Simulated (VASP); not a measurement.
Calculation: AM05 GGA, VASP's PBE PAW potentials (set 64) (plane waves; VASP 6.6.1).

VASP ran on this input.

### INCAR
```
SYSTEM = K
PREC = Accurate
ENCUT = 520
EDIFF = 1E-6
NELM = 100
ALGO = Normal
LREAL = .FALSE.
LASPH = .TRUE.
ISMEAR = 1
SIGMA = 0.1
GGA = AM
LWAVE = .FALSE.
LCHARG = .FALSE.
IBRION = 2
ISIF = 3
NSW = 60
EDIFFG = -0.01
```

### POSCAR
```
K
1
   -2.6400000000     2.6400000000     2.6400000000
    2.6400000000    -2.6400000000     2.6400000000
    2.6400000000     2.6400000000    -2.6400000000
K
1
Direct
  0.0000000000   0.0000000000   0.0000000000
```

**KPOINTS**
```
Automatic mesh
0
Gamma
9 9 9
0 0 0
```

POTCAR, in this order: K_sv (PBE.64 set). Program: vasp_std.

**Question.** Estimate the energy per atom (σ→0), band gap (on the k-mesh).

**Answer.** 
```json
{
  "energy per atom (σ→0)": "-1.025 eV/atom",
  "band gap (on the k-mesh)": "none (metal, semimetal or under 0.01 eV)"
}
```

### OSZICAR
```
...
DAV:   5    -0.102711092073E+01   -0.11846E-03   -0.11846E-03   936   0.199E-01    0.193E+00
DAV:   6    -0.102593247330E+01    0.11784E-02   -0.39815E-03   912   0.549E-01    0.124E+00
DAV:   7    -0.102552915354E+01    0.40332E-03   -0.79096E-03   776   0.763E-01    0.798E-02
DAV:   8    -0.102559371981E+01   -0.64566E-04   -0.43932E-04   896   0.283E-01    0.335E-02
DAV:   9    -0.102562077587E+01   -0.27056E-04   -0.40151E-05   712   0.809E-02    0.275E-02
DAV:  10    -0.102561610590E+01    0.46700E-05   -0.16217E-05   976   0.405E-02    0.291E-03
DAV:  11    -0.102561584002E+01    0.26588E-06   -0.16630E-07   688   0.384E-03
   1 F= -.10256158E+01 E0= -.10254910E+01  d E =-.102562E+01
```

The compound is K in the bcc structure. The relaxation met its criterion at the first step, so the cell stayed at its starting size (a = 5.28 Å).
